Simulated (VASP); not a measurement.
These are PBEsol GGA, VASP's PBE PAW potentials (set 64) (plane waves; VASP 6.6.1) values and carry that method's errors.

A VASP calculation is set up with these files.

**KPOINTS**
```
k-points along high-symmetry lines
10
Line-mode
Reciprocal
  0.000000   0.000000   0.000000 ! GAMMA
  0.000000   0.000000   0.500000 ! X

  0.000000   0.000000   0.500000 ! X
  0.250000   0.250000   0.250000 ! P

  0.250000   0.250000   0.250000 ! P
  0.000000   0.500000   0.000000 ! N

  0.000000   0.500000   0.000000 ! N
  0.000000   0.000000   0.000000 ! GAMMA

  0.000000   0.000000   0.000000 ! GAMMA
  0.500000   0.500000  -0.500000 ! M

  0.500000   0.500000  -0.500000 ! M
  0.291733   0.708267  -0.291733 ! S

 -0.291733   0.291733   0.291733 ! S_0
  0.000000   0.000000   0.000000 ! GAMMA

  0.000000   0.000000   0.500000 ! X
 -0.083466   0.083466   0.500000 ! R

  0.500000   0.500000  -0.083466 ! G
  0.500000   0.500000  -0.500000 ! M
```

INCAR:
```
ALGO = Normal   ! blocked Davidson
NELM = 100   ! most electronic steps
LASPH = .True.   ! aspherical one-centre terms
ENCUT = 520   ! plane-wave cut-off (eV)
SYSTEM = TiB2
LWAVE = .False.
LCHARG = .False.
ISMEAR = 0
LMAXMIX = 4
ICHARG = 11   ! fixed density
GGA = PS   ! PBEsol
LORBIT = 11   ! lm-projected
EDIFF = 1E-7   ! SCF stop (eV)
LREAL = .False.   ! projection in real space or not
PREC = Accurate
SIGMA = 0.05   ! width (eV)
```

### POSCAR
```
TiB2
1.0
 -1.5823557073   1.5823557073   2.9824867481
  1.5823557073  -1.5823557073   2.9824867481
  1.5823557073   1.5823557073  -2.9824867481
Ti B
1 2
Direct
  0.0000000000   0.0000000000   0.0000000000
  0.3678163362   0.3678163362   0.0000000000
  0.6321836638   0.6321836638   0.0000000000
```

POTCAR, in this order: Ti_sv B (PBE.64 set). Program: vasp_std. Read from the step before: CHGCAR.

Output

**OSZICAR**
```
       N       E                     dE             d eps       ncg     rms          rms(c)
DAV:   1     0.126575915586E+03    0.12658E+03   -0.95425E+03  2345   0.156E+03
DAV:   2    -0.110425191360E+02   -0.13762E+03   -0.13419E+03  2405   0.380E+02
DAV:   3    -0.204813331356E+02   -0.94388E+01   -0.89758E+01  3687   0.892E+01
DAV:   4    -0.207424131587E+02   -0.26108E+00   -0.26010E+00  2761   0.137E+01
DAV:   5    -0.207525770902E+02   -0.10164E-01   -0.10161E-01  3536   0.232E+00
DAV:   6    -0.207526728358E+02   -0.95746E-04   -0.95742E-04  2759   0.197E-01
DAV:   7    -0.207526753933E+02   -0.25574E-05   -0.25579E-05  3566   0.240E-02
DAV:   8    -0.207526754331E+02   -0.39816E-07   -0.39963E-07  2371   0.234E-03
   1 F= -.20752675E+02 E0= -.20751023E+02  d E =-.330438E-02
```

**OUTCAR**
```
 val. band max:        7.2416067216   @ k =   0.0000   0.0556   0.0000

 cond. band min:       7.2640373856   @ k =   0.0556   0.0556  -0.0556



 k-point     1 :       0.0000    0.0000    0.0000
  band No.  band energies     occupation
      1     -48.7544      2.00000
      2     -25.1344      2.00000
      3     -25.0353      2.00000
      4     -25.0353      2.00000
      5      -3.9707      2.00000
      6       3.1811      2.00000
      7       6.9190      2.00000
      8       6.9190      2.00000
      9       7.2920      0.19550
     10       9.4352      0.00000
     11       9.7636      0.00000
     12       9.7636      0.00000
     13       9.9479      0.00000

 k-point     2 :       0.0000    0.0000    0.0556
  band No.  band energies     occupation
      1     -48.7533      2.00000
      2     -25.1347      2.00000
      3     -25.0417      2.00000
      4     -25.0400      2.00000
      5      -3.8846      2.00000
      6       3.2298      2.00000
      7       6.7880      2.00000
      8       6.8109      2.00000
      9       7.2026      1.78303
     10       8.4250      0.00000
     11       9.9223      0.00000
     12      10.1601      0.00000
     13      10.4369      0.00000

 k-point     3 :       0.0000    0.0000    0.1111
  band No.  band energies     occupation
      1     -48.7501      2.00000
      2     -25.1356      2.00000
      3     -25.0600      2.00000
      4     -25.0536      2.00000
      5      -3.6331      2.00000
      6       3.3575      2.00000
      7       6.4341      2.00000
      8       6.5655      2.00000
      9       7.0088      2.00000
     10       7.2350      1.24963
     11      10.3029      0.00000
     12      10.6913      0.00000
     13      10.8327      0.00000

 k-point     4 :       0.0000    0.0000    0.1667
  band No.  band energies     occupation
      1     -48.7452      2.00000
      2     -25.1370      2.00000
      3     -25.0873      2.00000
      4     -25.0744      2.00000
...
```

The density is held fixed in this step, so its total energy and stress have no physical meaning. The crystal is a metal: bands cross the Fermi level, and the printed band edges are only the nearest sampled levels below and above it, not the edges of a gap.

The structure was generated: TiB2 was put into the MoSi2 type (I4/mmm), which need not be its known phase. It was relaxed first, which changed the volume by +7 %. The k-path was still laid out for the cell before relaxation: S, S_0, R and G depend on c/a, so their coordinates here are not the true special points of the relaxed cell.
